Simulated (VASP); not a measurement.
Computed with PBEsol GGA, VASP's PBE PAW potentials (set 64) (plane waves; VASP).

A VASP calculation is set up with these files.

### INCAR
```
! general
SYSTEM =TeO2
PREC   =Accurate
ENCUT  =520
LREAL  =.FALSE.
LASPH  =.TRUE.
ICHARG =11

! electronic loop
EDIFF  =1E-7
NELM   =100
ALGO   =Normal
LMAXMIX=4

! smearing
ISMEAR =0
SIGMA  =0.05

! functional
GGA    =PS

! output
LWAVE  =.FALSE.
LCHARG =.FALSE.
LORBIT =11
```

KPOINTS:
```
k-points along high-symmetry lines
7
Line-mode
Reciprocal
  0.000000   0.000000   0.000000 ! GAMMA
  0.500000   0.000000   0.000000 ! X

  0.500000   0.000000   0.000000 ! X
  0.500000   0.500000   0.000000 ! S

  0.500000   0.500000   0.000000 ! S
  0.000000   0.500000   0.000000 ! Y

  0.000000   0.500000   0.000000 ! Y
  0.000000   0.000000   0.000000 ! GAMMA

  0.000000   0.000000   0.000000 ! GAMMA
  0.000000   0.000000   0.500000 ! Z

  0.000000   0.000000   0.500000 ! Z
  0.500000   0.000000   0.500000 ! U

  0.500000   0.000000   0.500000 ! U
  0.500000   0.500000   0.500000 ! R

  0.500000   0.500000   0.500000 ! R
  0.000000   0.500000   0.500000 ! T

  0.000000   0.500000   0.500000 ! T
  0.000000   0.000000   0.500000 ! Z

  0.500000   0.000000   0.000000 ! X
  0.500000   0.000000   0.500000 ! U

  0.000000   0.500000   0.000000 ! Y
  0.000000   0.500000   0.500000 ! T

  0.500000   0.500000   0.000000 ! S
  0.500000   0.500000   0.500000 ! R
```

File POSCAR:
```
TeO2
14.9159790
  0.3193496377   0.0000000000   0.0000000000
  0.0000000000   0.3263049020   0.0000000000
  0.0000000000   0.0000000000   0.4999999904
Te O
4 8
Direct
  0.7316907314   0.5180262700   0.3766090782
  0.7683092686   0.4819737300   0.8766090782
  0.2316907314   0.9819737300   0.6233909218
  0.2683092686   0.0180262700   0.1233909218
  0.5121275821   0.1341382064   0.9333986721
  0.9878724179   0.8658617936   0.4333986721
  0.0121275821   0.3658617936   0.0666013279
  0.4878724179   0.6341382064   0.5666013279
  0.3985003144   0.2386173472   0.3199304360
  0.1014996856   0.7613826528   0.8199304360
  0.8985003144   0.2613826528   0.6800695640
  0.6014996856   0.7386173472   0.1800695640
```

POTCAR, in this order: Te O (PBE.64 set). Program: vasp_std. Read from the step before: CHGCAR.

The resulting files:

File OSZICAR:
```
       N       E                     dE             d eps       ncg     rms          rms(c)
DAV:   1     0.474141942987E+03    0.47414E+03   -0.35603E+04  7224   0.153E+03
DAV:   2    -0.289882814757E+02   -0.50313E+03   -0.49316E+03  9316   0.300E+02
DAV:   3    -0.676945280532E+02   -0.38706E+02   -0.38371E+02  8541   0.916E+01
DAV:   4    -0.686523831482E+02   -0.95786E+00   -0.95396E+00 10000   0.142E+01
DAV:   5    -0.686679877404E+02   -0.15605E-01   -0.15590E-01  8665   0.192E+00
DAV:   6    -0.686686581565E+02   -0.67042E-03   -0.67021E-03 10320   0.342E-01
DAV:   7    -0.686686736637E+02   -0.15507E-04   -0.15505E-04  8674   0.526E-02
DAV:   8    -0.686686743895E+02   -0.72575E-06   -0.72571E-06  9560   0.976E-03
DAV:   9    -0.686686744217E+02   -0.32185E-07   -0.32151E-07  6992   0.204E-03
   1 F= -.68668674E+02 E0= -.68668674E+02  d E =-.792832E-16
```

**OUTCAR**
```
 val. band max:        5.0144665398   @ k =   0.0000   0.3333   0.0000

 cond. band min:       8.1722142255   @ k =   0.0000   0.2500   0.0000



 k-point     1 :       0.0000    0.0000    0.0000
  band No.  band energies     occupation
      1     -14.7632      2.00000
      2     -13.5779      2.00000
      3     -13.5365      2.00000
      4     -12.3001      2.00000
      5     -12.2915      2.00000
      6     -12.2788      2.00000
      7     -12.2260      2.00000
      8     -12.1394      2.00000
      9      -6.8153      2.00000
     10      -5.4338      2.00000
     11      -5.4049      2.00000
     12      -1.6578      2.00000
     13      -1.4002      2.00000
     14      -0.4478      2.00000
     15      -0.2321      2.00000
     16      -0.1303      2.00000
     17       0.2005      2.00000
     18       0.3180      2.00000
     19       0.5719      2.00000
     20       0.6907      2.00000
     21       1.8849      2.00000
     22       1.8912      2.00000
     23       2.0109      2.00000
     24       2.0269      2.00000
     25       2.2869      2.00000
     26       2.8438      2.00000
     27       2.9672      2.00000
     28       3.0914      2.00000
     29       3.3127      2.00000
     30       3.5886      2.00000
     31       3.7465      2.00000
     32       3.7955      2.00000
     33       4.0092      2.00000
     34       4.0656      2.00000
     35       4.3084      2.00000
     36       4.6860      2.00000
     37       8.2168      0.00000
     38       9.0581      0.00000
     39       9.2006      0.00000
     40       9.6907      0.00000
     41      10.3031      0.00000
     42      10.3344      0.00000
     43      10.6939      0.00000

 k-point     2 :       0.0833    0.0000    0.0000
  band No.  band energies     occupation
      1     -14.7422      2.00000
      2     -13.5601      2.00000
      3     -13.5439      2.00000
      4     -12.4284      2.00000
      5     -12.3334      2.00000
      6     -12.2928      2.00000
...
```

The density is held fixed in this step, so its total energy and stress have no physical meaning. Unless said otherwise, spin-orbit coupling is left out, though it shifts the bands of the heavy elements here.

The structure comes from a computed database's TeO2 entry (P2_12_12_1); how it stands against other phases isn't given here. It was relaxed first.
